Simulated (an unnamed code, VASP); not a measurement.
**SiBPC (SiC/BP (110)) in two plane-wave programs**

Wanted: the spread between two codes on one cell, functional and k mesh.

Calculated with the unnamed code; plane waves, with VASP 6.6.1 beside it; single point at LDA.

**1. Starting point**

The cell holds 24 atoms: 6 Si, 6 C, 6 B and 6 P. Its edges and angles: a = 3.063 Å, b = 4.331 Å, c = 19.073 Å, α = 90.0°, β = 90.0°, γ = 90.0°. It derives from SiC. As first built, before any earlier steps moved the atoms: superlattice of 12 atoms of SiC and 12 of BP on the SiC lattice. The structure's axis is c.

**2. VASP: single point, LDA**

With cell and atoms fixed, the geometry can't cause a difference; cores, projectors, grids and the points listed under the comparison can.

Lines of VASP's logs that name or quote its potential files are left out.

Contents of INCAR:

```
SYSTEM = SiBPC
PREC = Accurate
ENCUT = 520
EDIFF = 1E-06
NELM = 120
ISMEAR = 0
SIGMA = 0.05
LREAL = .FALSE.
ALGO = Normal
GGA = CA
NBANDS = 100
LORBIT = 11
LWAVE = .FALSE.
LCHARG = .TRUE.
KPAR = 4
NCORE = 2
LVHAR = .TRUE.
NEDOS = 1500
```

Contents of POSCAR:

```
SiBPC
1.0
    3.0628407650      0.0000000000      0.0000000000
    0.0000000000      4.3314385940      0.0000000000
    0.0000000000      0.0000000000     19.0734478701
Si C B P
6 6 6 6
Direct
    0.0000000000      0.0386690319      0.0043551631
    0.5000000000      0.5295944772      0.0805387121
    0.0000000000      0.0290828084      0.1635625506
    0.5000000000      0.5290828084      0.2430437374
    0.0000000000      0.0295944772      0.3260675769
    0.5000000000      0.5386690319      0.4022511249
    0.5000000000      0.2795414559      0.9988010865
    0.0000000000      0.7778246496      0.0828915137
    0.5000000000      0.2782585742      0.1619698160
    0.0000000000      0.7782585742      0.2446364720
    0.5000000000      0.2778246496      0.3237147753
    0.0000000000      0.7795414559      0.4078052015
    0.0000000000      0.9618525234      0.4842882146
    0.5000000000      0.4686164155      0.5779116317
    0.0000000000      0.9685916415      0.6592128022
    0.5000000000      0.4685916415      0.7473934858
    0.0000000000      0.9686164155      0.8286946563
    0.5000000000      0.4618525234      0.9223180734
    0.5000000000      0.2205993951      0.4943654122
    0.0000000000      0.7240806423      0.5734836371
    0.5000000000      0.2232883849      0.6623230364
    0.0000000000      0.7232883849      0.7442832516
    0.5000000000      0.2240806423      0.8331226509
    0.0000000000      0.7205993951      0.9122408758
```

Contents of KPOINTS:

```
Automatic mesh
0
Gamma
7 5 1
0 0 0
```

The projector-augmented-wave data sets are Si, C, B and P (LDA family, release 64).

Command:

```sh
$ mpirun -np 8 vasp_std
```

Numbers of over 12 decimals in the logs are rounded to 6 here.

What it wrote:

```text
[banner, memory and clock lines left out]
running    8 mpi-ranks, on    1 nodes
 distrk:  each k-point on    2 cores,    4 groups
 distr:  one band on    2 cores,    1 groups

 POSCAR found type information on POSCAR SiC B P
 POSCAR found :  4 types and      24 ions
|                                                                             |
|               ----> ADVICE to this user running VASP <----                  |
|                                                                             |
|     You have a (more or less) 'large supercell' and for larger cells it     |
|     might be more efficient to use real-space projection operators.         |
|     Therefore, try LREAL= Auto in the INCAR file.                           |
|     Mind: For very accurate calculation, you might also keep the            |
|     reciprocal projection scheme (i.e. LREAL=.FALSE.).                      |
|                                                                             |

 LDA part: xc-table for (Slater(with rela. corr.)+CA(PZ))
 , standard interpolation
 POSCAR, INCAR and KPOINTS ok, starting setup
 FFT: planning ... GRIDC
 FFT: planning ... GRID_SOFT
 FFT: planning ... GRID
 WAVECAR not read
 entering main loop
       N       E                     dE             d eps       ncg     rms          rms(c)
DAV:   1     0.209187273509E+03    0.20919E+03   -0.41159E+04  2400   0.864E+02
DAV:   2    -0.181175928123E+03   -0.39036E+03   -0.36447E+03  2864   0.179E+02
DAV:   3    -0.202562381414E+03   -0.21386E+02   -0.21069E+02  3008   0.364E+01
DAV:   4    -0.202795191357E+03   -0.23281E+00   -0.23238E+00  2992   0.436E+00
DAV:   5    -0.202797766676E+03   -0.25753E-02   -0.25744E-02  2984   0.451E-01    0.296E+01
DAV:   6    -0.185757533400E+03    0.17040E+02   -0.20465E+01  2852   0.134E+01    0.157E+01
DAV:   7    -0.185019230506E+03    0.73830E+00   -0.98189E+00  2912   0.736E+00    0.527E+00
DAV:   8    -0.184758676968E+03    0.26055E+00   -0.63657E-01  2744   0.226E+00    0.200E+00
DAV:   9    -0.184726495680E+03    0.32181E-01   -0.15353E-01  2760   0.108E+00    0.656E-01
DAV:  10    -0.184726767756E+03   -0.27208E-03   -0.71563E-03  2944   0.219E-01    0.360E-01
DAV:  11    -0.184726686898E+03    0.80858E-04   -0.77035E-04  2792   0.743E-02    0.715E-02
DAV:  12    -0.184726650633E+03    0.36265E-04   -0.31843E-04  3016   0.497E-02    0.594E-02
DAV:  13    -0.184726647845E+03    0.27882E-05   -0.55347E-05  2792   0.193E-02    0.472E-02
DAV:  14    -0.184726644211E+03    0.36336E-05   -0.98467E-06  2800   0.801E-03    0.771E-03
DAV:  15    -0.184726643972E+03    0.23951E-06   -0.38964E-06  2848   0.607E-03
   1 F= -.18472664E+03 E0= -.18472642E+03  d E =-.444360E-03
```

From OUTCAR (step 2):

```text
ion  position               nearest neighbor table
   1  0.000  0.039  0.004-   7 1.86   7 1.86   8 1.88  24 2.23   2 3.00   2 3.00   3 3.04   2 3.05
                             2 3.05
   2  0.500  0.530  0.081-   8 1.87   8 1.87   9 1.90   7 1.90   1 3.00   1 3.00   1 3.05   1 3.05
                             3 3.09   3 3.09   3 3.09   3 3.09   4 3.10
   3  0.000  0.029  0.164-   9 1.87   9 1.87   8 1.88  10 1.89   1 3.04   4 3.06   4 3.06   4 3.06
                             4 3.06   2 3.09   2 3.09   2 3.09   2 3.09   5 3.10
   4  0.500  0.529  0.243-  10 1.87  10 1.87  11 1.88   9 1.89   6 3.04   3 3.06   3 3.06   3 3.06
                             3 3.06   5 3.09   5 3.09   5 3.09   5 3.09   2 3.10
   5  0.000  0.030  0.326-  11 1.87  11 1.87  10 1.90  12 1.90   6 3.00   6 3.00   6 3.05   6 3.05
                             4 3.09   4 3.09   4 3.09   4 3.09   3 3.10
   6  0.500  0.539  0.402-  12 1.86  12 1.86  11 1.88  19 2.23   5 3.00   5 3.00   4 3.04   5 3.05
                             5 3.05
   7  0.500  0.280  0.999-  18 1.66   1 1.86   1 1.86   2 1.90
   8  0.000  0.778  0.083-   2 1.87   2 1.87   1 1.88   3 1.88
   9  0.500  0.278  0.162-   3 1.87   3 1.87   4 1.89   2 1.90
  10  0.000  0.778  0.245-   4 1.87   4 1.87   3 1.89   5 1.90
  11  0.500  0.278  0.324-   5 1.87   5 1.87   6 1.88   4 1.88
  12  0.000  0.780  0.408-  13 1.66   6 1.86   6 1.86   5 1.90
  13  0.000  0.962  0.484-  12 1.66  19 1.91  19 1.91  20 1.99
  14  0.500  0.469  0.578-  20 1.89  20 1.89  19 1.92  21 1.93
  15  0.000  0.969  0.659-  21 1.89  21 1.89  22 1.94  20 1.95
  16  0.500  0.469  0.747-  22 1.89  22 1.89  21 1.94  23 1.95
  17  0.000  0.969  0.829-  23 1.89  23 1.89  24 1.92  22 1.93
  18  0.500  0.462  0.922-   7 1.66  24 1.91  24 1.91  23 1.99
  19  0.500  0.221  0.494-  13 1.91  13 1.91  14 1.92   6 2.23
  20  0.000  0.724  0.573-  14 1.89  14 1.89  15 1.95  13 1.99
  21  0.500  0.223  0.662-  15 1.89  15 1.89  14 1.93  16 1.94
  22  0.000  0.723  0.744-  16 1.89  16 1.89  17 1.93  15 1.94
  23  0.500  0.224  0.833-  17 1.89  17 1.89  16 1.95  18 1.99
  24  0.000  0.721  0.912-  18 1.91  18 1.91  17 1.92   1 2.23

  LATTYP: Found a simple orthorhombic cell.
 ALAT       =     3.0628407650
 B/A-ratio  =     1.4141899388
 C/A-ratio  =     6.2273716897

 Subroutine GETGRP returns: Found  4 space group operations
 (whereof  2 operations were pure point group operations)

The static configuration has the point symmetry C_1h.
 The point group associated with its full space group is C_2v.

 Found     12 irreducible k-points:

   k-points           NKPTS =     12   k-points in BZ     NKDIM =     12   number of bands    NBANDS=    100

   dimension x,y,z NGX =    24 NGY =   32 NGZ =  144
   dimension x,y,z NGXF=    48 NGYF=   64 NGZF=  288

   ENCUT  =  520.0 eV  38.22 Ry    6.18 a.u.   5.69  8.05 35.46*2*pi/ulx,y,z

   NELECT =      96.0000    total number of electrons

 k-points in reciprocal lattice and weights: Automatic mesh
   0.00000000  0.00000000  0.00000000       0.029
   0.14285714  0.00000000  0.00000000       0.057
   0.28571429  0.00000000  0.00000000       0.057
   0.42857143  0.00000000  0.00000000       0.057
   0.00000000  0.20000000  0.00000000       0.057
   0.14285714  0.20000000  0.00000000       0.114
   0.28571429  0.20000000  0.00000000       0.114
   0.42857143  0.20000000  0.00000000       0.114
   0.00000000  0.40000000  0.00000000       0.057
   0.14285714  0.40000000  0.00000000       0.114
   0.28571429  0.40000000  0.00000000       0.114
   0.42857143  0.40000000  0.00000000       0.114

 average (electrostatic) potential at core
       1 -82.2498       2 -82.3601       3 -82.3717       4 -82.3717       5 -82.3601
       6 -82.2498       7 -49.4833       8 -49.4817       9 -49.4748      10 -49.4748
      11 -49.4817      12 -49.4833      13 -28.6383      14 -28.3829      15 -28.3686
      16 -28.3686      17 -28.3829      18 -28.6383      19 -80.7269      20 -80.8044
      21 -80.7914      22 -80.7914      23 -80.8044      24 -80.7269

 E-fermi :   9.0501

 k-point     1 :       0.0000    0.0000    0.0000
  band No.  band energies     occupation
    ...
     44       8.0628      2.00000
     45       8.3846      2.00000
     46       8.6843      2.00000
     47       8.7617      2.00000
     48       8.9933      1.89158
     49       9.1068      0.10842
     50      10.4357      0.00000
     51      10.4448      0.00000
     52      10.8199      0.00000
     53      11.3186      0.00000
    ...

 k-point     2 :       0.1429    0.0000    0.0000
  band No.  band energies     occupation
    ...
     44       6.9765      2.00000
     45       7.3503      2.00000
     46       7.6058      2.00000
     47       8.0724      2.00000
     48       8.2605      2.00000
     49       9.6630      0.00000
     50      11.3887      0.00000
     51      11.4950      0.00000
     52      11.8490      0.00000
     53      11.9604      0.00000
    ...

 k-point     3 :       0.2857    0.0000    0.0000
  band No.  band energies     occupation
    ...
     44       6.1244      2.00000
     45       6.2293      2.00000
     46       6.3891      2.00000
     47       6.6784      2.00000
     48       7.7523      2.00000
     49      10.3972      0.00000
     50      10.5113      0.00000
     51      10.5978      0.00000
     52      11.1450      0.00000
     53      11.1557      0.00000
    ...

  Total       17.3790803     12.0422883     -7.3905086      0.0000000      0.0000000      0.0000000
  in kB      110.0402542     76.2489411    -46.7949647      0.0000000      0.0000000      0.0000000
  external PRESSURE =      46.4980769 kB  Pullay stress =       0.0000000 kB

  energy-cutoff  :      520.00
  volume of cell :      253.04
      direct lattice vectors                 reciprocal lattice vectors
     3.062840765  0.000000000  0.000000000     0.326494283  0.000000000  0.000000000
     0.000000000  4.331438594  0.000000000     0.000000000  0.230870178  0.000000000
     0.000000000  0.000000000 19.073447870     0.000000000  0.000000000  0.052428906

 POSITION                                       TOTAL-FORCE (eV/Angst)
 -----------------------------------------------------------------------------------
      0.00000      0.16749      0.08307         0.000000     -0.145223      0.023424
      1.53142      2.29391      1.53615         0.000000     -0.110882      0.022043
      0.00000      0.12597      3.11970         0.000000     -0.131529     -0.010050
      1.53142      2.29169      4.63568         0.000000     -0.131529      0.010050
      0.00000      0.12819      6.21923         0.000000     -0.110882     -0.022043
      1.53142      2.33321      7.67232         0.000000     -0.145223     -0.023424
      1.53142      1.21082     19.05058         0.000000      0.126404     -0.020407
      0.00000      3.36910      1.58103         0.000000      0.158674     -0.002544
      1.53142      1.20526      3.08932         0.000000      0.132701      0.012829
      0.00000      3.37098      4.66606         0.000000      0.132701     -0.012829
      1.53142      1.20338      6.17436         0.000000      0.158674      0.002544
      0.00000      3.37654      7.77825         0.000000      0.126404      0.020407
      0.00000      4.16621      9.23705         0.000000     -0.112777     -0.051856
      1.53142      2.02978     11.02277         0.000000     -0.176436      0.003413
      0.00000      4.19540     12.57346         0.000000     -0.159285      0.011431
      1.53142      2.02968     14.25537         0.000000     -0.159285     -0.011431
      0.00000      4.19550     15.80606         0.000000     -0.176436     -0.003413
      1.53142      2.00049     17.59179         0.000000     -0.112777      0.051856
      1.53142      0.95551      9.42925         0.000000      0.141461      0.013453
      0.00000      3.13631     10.93831         0.000000      0.119855      0.010650
      1.53142      0.96716     12.63278         0.000000      0.157037     -0.012326
      0.00000      3.13288     14.19605         0.000000      0.157037      0.012326
      1.53142      0.97059     15.89052         0.000000      0.119855     -0.010650
      0.00000      3.12123     17.39958         0.000000      0.141461     -0.013453
 -----------------------------------------------------------------------------------
    total drift:                                0.000000      0.001123      0.000006

  FREE ENERGIE OF THE ION-ELECTRON SYSTEM (eV)
  ---------------------------------------------------
  free  energy   TOTEN  =      -184.7266439717 eV

  energy  without entropy=     -184.7261996119  energy(sigma->0) =     -184.72642179

 total charge
# of ion       s       p       d       tot
------------------------------------------
    1        0.728   1.004   0.000   1.733
    2        0.715   0.986   0.000   1.701
    3        0.714   0.990   0.000   1.704
    4        0.714   0.990   0.000   1.704
    5        0.715   0.986   0.000   1.701
    6        0.728   1.004   0.000   1.733
    7        0.826   1.710   0.000   2.535
    8        0.831   1.723   0.000   2.554
    9        0.829   1.716   0.000   2.545
   10        0.829   1.716   0.000   2.545
   11        0.831   1.723   0.000   2.554
   12        0.826   1.710   0.000   2.535
   13        0.666   1.328   0.000   1.993
   14        0.683   1.386   0.000   2.069
   15        0.679   1.378   0.000   2.057
   16        0.679   1.378   0.000   2.057
   17        0.683   1.386   0.000   2.069
   18        0.666   1.328   0.000   1.993
   19        1.003   1.654   0.000   2.657
   20        0.997   1.626   0.000   2.624
   21        0.997   1.639   0.000   2.635
   22        0.997   1.639   0.000   2.635
   23        0.997   1.626   0.000   2.624
   24        1.003   1.654   0.000   2.657
--------------------------------------------------
tot         19.335  34.282   0.000  53.617

[... 3 further parts left out ...]
```

The run ends at a pressure of 4.65 GPa, with forces up to 0.18 eV/Å.

[end of part 1 of 2]

[Lines on the potential files, build, host, timing and source positions are cut from VASP's logs without a mark.]

[Logs are printed without paths, hosts, clocks, repeated set-up lines and the standing remarks that a program may print on its own settings, such as how far it seeks lower states.]

[Hosts, paths, dates, database ids (printed as entryN), source tags and the programs' standing remarks are cut or masked in the printed files.]
